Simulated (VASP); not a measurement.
Calculation: PBE GGA with D3 dispersion (Becke-Johnson damping), VASP's PBE PAW potentials (set 64) (plane waves; VASP).

The input files of a VASP run:

**KPOINTS**
```
Automatic mesh
0
Gamma
6 6 1
0 0 0
```

POSCAR:
```
C on Al
1
    4.9200000000     0.0000000000     0.0000000000
   -2.4600000000     4.2608450000     0.0000000000
    0.0000000000     0.0000000000    24.9148060000
Al C
12 8
Direct
  0.0000000000   0.0000000000   0.2981739188
  0.3333330000   0.0005303768   0.3911214737
  0.3333330000   0.3333329265   0.4800264074
  0.0000000000   0.0000000000   0.5728367438
  0.3333330000   0.6666670000   0.2981678386
  0.6671973768   0.6666670000   0.3911214737
  0.6666670735   0.0000000735   0.4800264074
  0.3333330000   0.6666670000   0.5720238330
  0.6666670000   0.3333330000   0.2981739188
  0.9994696232   0.3328026232   0.3911214737
  0.9999999265   0.6666670000   0.4800264074
  0.6666670000   0.3333330000   0.5728367438
  0.6666670000   0.3333330000   0.7082697967
  0.4999222843   0.5001681244   0.7085361278
  0.6664211599   0.8331648756   0.7085361278
  0.4998318756   0.9997541599   0.7085361278
  0.1667447157   0.3335788401   0.7085361278
  0.0002458401   0.5000777157   0.7085361278
  0.1668351244   0.8332552843   0.7085361278
  1.0000000000   0.0000000000   0.7082697967
```

**INCAR**
```
SYSTEM = C on Al
PREC = Normal; ENCUT = 450; LREAL = Auto
LASPH = .True.; SYMPREC = 1E-4
EDIFF = 1E-5; NELM = 100; NELMIN = 4
ALGO = Normal
ISMEAR = 1; SIGMA = 0.1
GGA = PE; IVDW = 12
IBRION = 2; NSW = 120; ISIF = 2
EDIFFG = -0.03
LWAVE = .True.; LCHARG = .False.
DIPOL = 0.5 0.5 0.5
LDIPOL = .True.; IDIPOL = 3
```

POTCAR, in this order: Al C (PBE.64 set). Program: vasp_std.

Output

File OSZICAR:
```
       N       E                     dE             d eps       ncg     rms          rms(c)
DAV:   1     0.340165244346E+03    0.34017E+03   -0.23654E+04   630   0.106E+03
DAV:   2    -0.673906758692E+02   -0.40756E+03   -0.38748E+03   871   0.222E+02
DAV:   3    -0.120846777835E+03   -0.53456E+02   -0.52663E+02   844   0.802E+01
DAV:   4    -0.123387832706E+03   -0.25411E+01   -0.24496E+01   804   0.186E+01
DAV:   5    -0.123525862019E+03   -0.13803E+00   -0.13733E+00  1018   0.439E+00    0.142E+01
DAV:   6    -0.122910365704E+03    0.61550E+00   -0.49807E+01   742   0.174E+01    0.974E+00
DAV:   7    -0.124834609808E+03   -0.19242E+01   -0.76096E+01   904   0.268E+01    0.948E+00
DAV:   8    -0.116549628049E+03    0.82850E+01   -0.43302E+01   768   0.161E+01    0.368E+00
DAV:   9    -0.116310818771E+03    0.23881E+00   -0.45066E+00   783   0.647E+00    0.142E+00
DAV:  10    -0.116317643870E+03   -0.68251E-02   -0.38381E-01   807   0.199E+00    0.793E-01
DAV:  11    -0.116308702829E+03    0.89410E-02   -0.44720E-02   948   0.762E-01    0.508E-01
DAV:  12    -0.116303601002E+03    0.51018E-02   -0.13467E-02   746   0.402E-01    0.183E-01
DAV:  13    -0.116300916943E+03    0.26841E-02   -0.32405E-03   876   0.174E-01    0.799E-02
DAV:  14    -0.116300504600E+03    0.41234E-03   -0.11598E-03   858   0.109E-01    0.503E-02
DAV:  15    -0.116300278770E+03    0.22583E-03   -0.12660E-03   756   0.989E-02    0.489E-02
DAV:  16    -0.116300486801E+03   -0.20803E-03   -0.20398E-04   719   0.475E-02    0.240E-02
DAV:  17    -0.116300671865E+03   -0.18506E-03   -0.26720E-04   692   0.431E-02    0.149E-02
DAV:  18    -0.116300951212E+03   -0.27935E-03   -0.84406E-05   700   0.260E-02    0.720E-03
DAV:  19    -0.116301250594E+03   -0.29938E-03   -0.21635E-05   620   0.155E-02    0.487E-03
DAV:  20    -0.116301583585E+03   -0.33299E-03   -0.33945E-05   636   0.145E-02    0.310E-03
DAV:  21    -0.116301673233E+03   -0.89648E-04   -0.92476E-06   524   0.797E-03    0.125E-03
DAV:  22    -0.116301718157E+03   -0.44924E-04   -0.50506E-06   468   0.485E-03    0.760E-04
DAV:  23    -0.116301724909E+03   -0.67518E-05   -0.80459E-07   442   0.255E-03
   1 F= -.12066957E+03 E0= -.12067110E+03  d E =-.120670E+03
       N       E                     dE             d eps       ncg     rms          rms(c)
DAV:   1    -0.116302289709E+03   -0.57155E-03   -0.14807E-01   655   0.160E+00    0.944E-02
DAV:   2    -0.116302406479E+03   -0.11677E-03   -0.39096E-03   820   0.274E-01    0.607E-02
DAV:   3    -0.116302346297E+03    0.60183E-04   -0.54509E-04   823   0.962E-02    0.282E-02
DAV:   4    -0.116302445056E+03   -0.98759E-04   -0.80002E-04   709   0.948E-02    0.285E-02
DAV:   5    -0.116302337891E+03    0.10716E-03   -0.61764E-04   567   0.734E-02    0.126E-02
DAV:   6    -0.116302336233E+03    0.16587E-05   -0.28714E-05   514   0.211E-02
   2 F= -.12066958E+03 E0= -.12067116E+03  d E =-.137549E-04
       N       E                     dE             d eps       ncg     rms          rms(c)
DAV:   1    -0.116302497020E+03   -0.15913E-03   -0.36295E-02   655   0.792E-01    0.465E-02
DAV:   2    -0.116302522733E+03   -0.25713E-04   -0.95109E-04   836   0.135E-01    0.300E-02
DAV:   3    -0.116302517098E+03    0.56346E-05   -0.18859E-04   775   0.564E-02    0.156E-02
DAV:   4    -0.116302543876E+03   -0.26778E-04   -0.41743E-04   557   0.641E-02    0.172E-02
DAV:   5    -0.116302504141E+03    0.39735E-04   -0.18455E-04   551   0.403E-02    0.591E-03
DAV:   6    -0.116302504341E+03   -0.19997E-06   -0.72244E-06   445   0.111E-02
   3 F= -.12067005E+03 E0= -.12067161E+03  d E =-.482133E-03
       N       E                     dE             d eps       ncg     rms          rms(c)
DAV:   1    -0.116303803896E+03   -0.12998E-02   -0.35730E-02   645   0.829E-01    0.368E-02
DAV:   2    -0.116303830045E+03   -0.26149E-04   -0.10008E-03   795   0.136E-01    0.253E-02
DAV:   3    -0.116303822203E+03    0.78416E-05   -0.67196E-05   892   0.339E-02    0.145E-02
DAV:   4    -0.116303834632E+03   -0.12429E-04   -0.92082E-05   482   0.318E-02    0.101E-02
DAV:   5    -0.116303822103E+03    0.12529E-04   -0.11224E-04   498   0.323E-02    0.477E-03
DAV:   6    -0.116303820884E+03    0.12188E-05   -0.10334E-05   476   0.117E-02
   4 F= -.12067070E+03 E0= -.12067231E+03  d E =-.651931E-03
```

File OUTCAR:
```
------------------------ aborting loop because EDIFF is reached ----------------------------------------
 Edisp (eV)   -4.36688
  FORCE on cell =-STRESS in cart. coord.  units (eV):
  Direction    XX          YY          ZZ          XY          YZ          ZX
  --------------------------------------------------------------------------------------
  Total      -1.72698    -1.72698     0.27084     0.00000     0.00000    -0.00000
  in kB      -5.29759    -5.29759     0.83080     0.00000     0.00000    -0.00000
  external pressure =       -3.25 kB  Pullay stress =        0.00 kB
  volume of cell :      522.30
      direct lattice vectors                 reciprocal lattice vectors
     4.920000000  0.000000000  0.000000000     0.203252033  0.117347615  0.000000000
    -2.460000000  4.260845000  0.000000000     0.000000000  0.234695231  0.000000000
     0.000000000  0.000000000 24.914806000     0.000000000  0.000000000  0.040136777
 POSITION                                       TOTAL-FORCE (eV/Angst)
 -----------------------------------------------------------------------------------
      2.46000      4.26084      7.42910        -0.000000      0.000000     -0.010683
      1.63955      0.00078      9.74068         0.004305     -0.007457     -0.011960
      0.82058      1.41927     11.96242         0.003084     -0.005341     -0.006645
      2.46000      4.26084     14.26883        -0.000000      0.000000     -0.019445
     -0.00000      2.84056      7.42949        -0.000000      0.000000     -0.003650
      1.64090      2.84056      9.74068        -0.008611     -0.000000     -0.011960
      3.28059      0.00101     11.96242         0.003084      0.005341     -0.006645
     -0.00000      2.84056     14.25159        -0.000000      0.000000      0.004982
      2.46000      1.42028      7.42910        -0.000000      0.000000     -0.010683
      4.09955      1.41950      9.74068         0.004305      0.007457     -0.011960
      3.27883      2.84056     11.96242        -0.006167     -0.000000     -0.006645
      2.46000      1.42028     14.26883        -0.000000     -0.000000     -0.019445
      2.46000      1.42028     17.64922        -0.000000     -0.000000      0.013790
      1.22970      2.13046     17.65376        -0.013449      0.009700      0.014527
      1.22970      3.55066     17.65376        -0.013449     -0.009700      0.014527
      0.00012      4.26056     17.65376        -0.001676     -0.016497      0.014527
      0.00012      1.42056     17.65376        -0.001676      0.016497      0.014527
     -1.22981      2.13066     17.65376         0.015125      0.006797      0.014527
     -1.22981      3.55046     17.65376         0.015125     -0.006797      0.014527
      2.46000      4.26084     17.64922        -0.000000      0.000000      0.013790
 -----------------------------------------------------------------------------------
    total drift:                               -0.001863      0.001075      0.008654
  FREE ENERGIE OF THE ION-ELECTRON SYSTEM (eV)
  ---------------------------------------------------
  free  energy   TOTEN  =      -120.6707011035 eV

  energy  without entropy=     -120.6755147502  energy(sigma->0) =     -120.67230565

 reached required accuracy - stopping structural energy minimisation
```
(Selected blocks of OUTCAR.)

**CONTCAR**
```
C on Al
   1.00000000000000
     4.9199999999999999    0.0000000000000000    0.0000000000000000
    -2.4600000000000000    4.2608449999999998    0.0000000000000000
     0.0000000000000000    0.0000000000000000   24.9148059999999987
  Al              C
    12     8
Direct
     1.0000000000000000    1.0000000000000000    0.2981799807739047
     0.3333330000000032    0.0001834216599841    0.3909596375302723
     0.3333330000000032    0.3330958115402309    0.4801330709226149
     1.0000000000000000    1.0000000000000000    0.5727048739283678
     0.3333330000000032    0.6666669999999968    0.2981958844951941
     0.6668504216599809    0.6666669999999968    0.3909596375302723
     0.6669041884597692    0.0002371884597653    0.4801330709226149
     0.3333330000000032    0.6666669999999968    0.5720128308027453
     0.6666669999999968    0.3333330000000032    0.2981799807739047
     0.9998165783400159    0.3331495783400191    0.3909596375302723
     0.9997628115402347    0.6666669999999968    0.4801330709226149
     0.6666669999999968    0.3333330000000032    0.5727048739283678
     0.6666669999999968    0.3333330000000032    0.7083829303375128
     0.4999434709432173    0.5000093416952769    0.7085650982606407
     0.6666011292479372    0.8333236583047191    0.7085650982606407
     0.4999906583047231    0.9999341292479403    0.7085650982606407
     0.1667235290567795    0.3333988707520628    0.7085650982606407
     0.0000658707520595    0.5000565290567828    0.7085650982606407
     0.1666763416952808    0.8332764709432204    0.7085650982606407
     1.0000000000000000    1.0000000000000000    0.7083829303375128
```

At this cut-off the stress carries a Pulay error, which pulls relaxed volumes low.

The cell is a stack of two materials on one in-plane lattice.
